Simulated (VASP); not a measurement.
Computed with PBEsol GGA, VASP's PBE PAW potentials (set 64) (plane waves; VASP).

The input files of a VASP run:

**KPOINTS**
```
Automatic mesh
0
Gamma
12 12 12
0 0 0
```

### INCAR
```
ALGO=Normal
EDIFF=1E-6
EDIFFG=-0.01
ENCUT=520
GGA=PS
IBRION=2
ISIF=3
ISMEAR=1
LASPH=.TRUE.
LCHARG=.FALSE.
LMAXMIX=4
LREAL=.FALSE.
LWAVE=.FALSE.
NELM=100
NSW=60
PREC=Accurate
SIGMA=0.1
SYSTEM=ScC
```

**POSCAR**
```
ScC
1
    0.0000000000     2.3189639481     2.3189639481
    2.3189639481    -0.0000000000     2.3189639481
    2.3189639481     2.3189639481     0.0000000000
Sc C
1 1
Direct
  0.0000000000   0.0000000000   0.0000000000
  0.5000000000   0.5000000000   0.5000000000
```

POTCAR, in this order: Sc_sv C (PBE.64 set). Program: vasp_std.

The run wrote:

OUTCAR:
```
 ion  position               nearest neighbor table
   1  0.000  0.000  0.000-   2 2.32   2 2.32   2 2.32   2 2.32   2 2.32   2 2.32
   2  0.500  0.500  0.500-   1 2.32   1 2.32   1 2.32   1 2.32   1 2.32   1 2.32
  LATTYP: Found a face centered cubic cell.
 ALAT       =     4.6379278962
 Subroutine PRICEL returns:
 Original cell was already a primitive cell.
 Subroutine GETGRP returns: Found 48 space group operations
The static configuration has the point symmetry O_h .
The dynamic configuration has the point symmetry O_h .
 Subroutine INISYM returns: Found 48 space group operations
 Subroutine IBZKPT returns following result:
 Found     72 irreducible k-points:

 Following reciprocal coordinates:
            Coordinates               Weight
  0.000000  0.000000  0.000000      1.000000
  0.083333  0.000000  0.000000      8.000000
  0.166667  0.000000  0.000000      8.000000
  0.250000  0.000000  0.000000      8.000000
  0.333333  0.000000  0.000000      8.000000
  0.416667  0.000000  0.000000      8.000000
  0.500000  0.000000  0.000000      4.000000
  0.083333  0.083333  0.000000      6.000000
  0.166667  0.083333  0.000000     24.000000
  0.250000  0.083333  0.000000     24.000000
  0.333333  0.083333  0.000000     24.000000
  0.416667  0.083333  0.000000     24.000000
  0.500000  0.083333  0.000000     24.000000
 -0.416667  0.083333  0.000000     24.000000
 -0.333333  0.083333  0.000000     24.000000
 -0.250000  0.083333  0.000000     24.000000
 -0.166667  0.083333  0.000000     24.000000
 -0.083333  0.083333  0.000000     12.000000
  0.166667  0.166667  0.000000      6.000000
  0.250000  0.166667  0.000000     24.000000
  0.333333  0.166667  0.000000     24.000000
  0.416667  0.166667  0.000000     24.000000
  0.500000  0.166667  0.000000     24.000000
 -0.416667  0.166667  0.000000     24.000000
 -0.333333  0.166667  0.000000     24.000000
 -0.250000  0.166667  0.000000     24.000000
 -0.166667  0.166667  0.000000     12.000000
  0.250000  0.250000  0.000000      6.000000
  0.333333  0.250000  0.000000     24.000000
  0.416667  0.250000  0.000000     24.000000
  0.500000  0.250000  0.000000     24.000000
 -0.416667  0.250000  0.000000     24.000000
 -0.333333  0.250000  0.000000     24.000000
 -0.250000  0.250000  0.000000     12.000000
  0.333333  0.333333  0.000000      6.000000
  0.416667  0.333333  0.000000     24.000000
  0.500000  0.333333  0.000000     24.000000
 -0.416667  0.333333  0.000000     24.000000
 -0.333333  0.333333  0.000000     12.000000
  0.416667  0.416667  0.000000      6.000000
   k-points           NKPTS =     72   k-points in BZ     NKDIM =     72   number of bands    NBANDS=     11
   number of dos      NEDOS =    301   number of ions     NIONS =      2
   total plane-waves  NPLWV =  13824
   dimension x,y,z NGX =    24 NGY =   24 NGZ =   24
   dimension x,y,z NGXF=    48 NGYF=   48 NGZF=   48
   ions per type =               1   1
   PREC   = accura    normal or accurate (medium, high low for compatibility)
   ISTART =      0    job   : 0-new  1-cont  2-samecut
   ICHARG =      2    charge: 1-file 2-atom 10-const
   ISPIN  =      1    spin polarized calculation?
   LNONCOLLINEAR =      F non collinear calculations
   LSORBIT =      F    spin-orbit coupling
   INIWAV =      1    electr: 0-lowe 1-rand  2-diag
   ENCUT  =  520.0 eV  38.22 Ry    6.18 a.u.   6.10  6.10  6.10*2*pi/ulx,y,z
   NELM   =    100;   NELMIN=  2; NELMDL= -5     # of ELM steps
   EDIFF  = 0.1E-05   stopping-criterion for ELM
   LREAL  =      F    real-space projection
   NLSPLINE    = F    spline interpolate recip. space projectors
   LMAXMIX     =    4 max onsite mixed and CHGCAR
...
```

**OSZICAR**
```
       N       E                     dE             d eps       ncg     rms          rms(c)
DAV:   1     0.108270804011E+03    0.10827E+03   -0.69917E+03  1600   0.140E+03
DAV:   2    -0.122685707144E+02   -0.12054E+03   -0.11718E+03  1672   0.405E+02
DAV:   3    -0.192439019036E+02   -0.69753E+01   -0.66376E+01  2620   0.942E+01
DAV:   4    -0.194271187846E+02   -0.18322E+00   -0.17743E+00  2448   0.114E+01
DAV:   5    -0.194289987009E+02   -0.18799E-02   -0.18790E-02  2079   0.105E+00    0.132E+01
DAV:   6    -0.166827355473E+02    0.27463E+01   -0.12995E+01  2544   0.419E+01    0.483E+00
DAV:   7    -0.166436373784E+02    0.39098E-01   -0.19358E-01  2318   0.437E+00    0.302E+00
DAV:   8    -0.166211790250E+02    0.22458E-01   -0.79625E-02  2440   0.293E+00    0.503E-01
DAV:   9    -0.166195265294E+02    0.16525E-02   -0.27942E-03  1996   0.396E-01    0.230E-01
DAV:  10    -0.166192264674E+02    0.30006E-03   -0.16465E-03  2518   0.427E-01    0.449E-02
DAV:  11    -0.166192255393E+02    0.92809E-06   -0.40914E-05  2583   0.942E-02    0.139E-02
DAV:  12    -0.166192243190E+02    0.12203E-05   -0.51431E-06  2302   0.420E-02    0.553E-03
DAV:  13    -0.166192238702E+02    0.44886E-06   -0.82945E-07  1074   0.190E-02
   1 F= -.16619224E+02 E0= -.16618965E+02  d E =-.166192E+02
```

OUTCAR:
```
------------------------ aborting loop because EDIFF is reached ----------------------------------------
  FORCE on cell =-STRESS in cart. coord.  units (eV):
  Direction    XX          YY          ZZ          XY          YZ          ZX
  --------------------------------------------------------------------------------------
  Total        0.0026064      0.0026064      0.0026064      0.0000000     -0.0000000     -0.0000000
  in kB        0.1674329      0.1674329      0.1674329      0.0000000     -0.0000000     -0.0000000
  external PRESSURE =       0.1674329 kB  Pullay stress =       0.0000000 kB
  volume of cell :       24.94
      direct lattice vectors                 reciprocal lattice vectors
     0.000000000  2.318963948  2.318963948    -0.215613529  0.215613529  0.215613529
     2.318963948  0.000000000  2.318963948     0.215613529 -0.215613529  0.215613529
     2.318963948  2.318963948  0.000000000     0.215613529  0.215613529 -0.215613529
  FREE ENERGIE OF THE ION-ELECTRON SYSTEM (eV)
  ---------------------------------------------------
  free  energy   TOTEN  =       -16.6192238702 eV

  energy  without entropy=      -16.6184469601  energy(sigma->0) =      -16.61896490

 reached required accuracy - stopping structural energy minimisation
```
(Selected blocks of OUTCAR.)

The structure was generated: ScC was put into the rock salt type (Fm-3m), which need not be its known phase. It was relaxed first, which changed the volume by -34 %. The start is the result of an earlier pass. The electron count is odd and the run is not spin-polarised, which forces a metal.
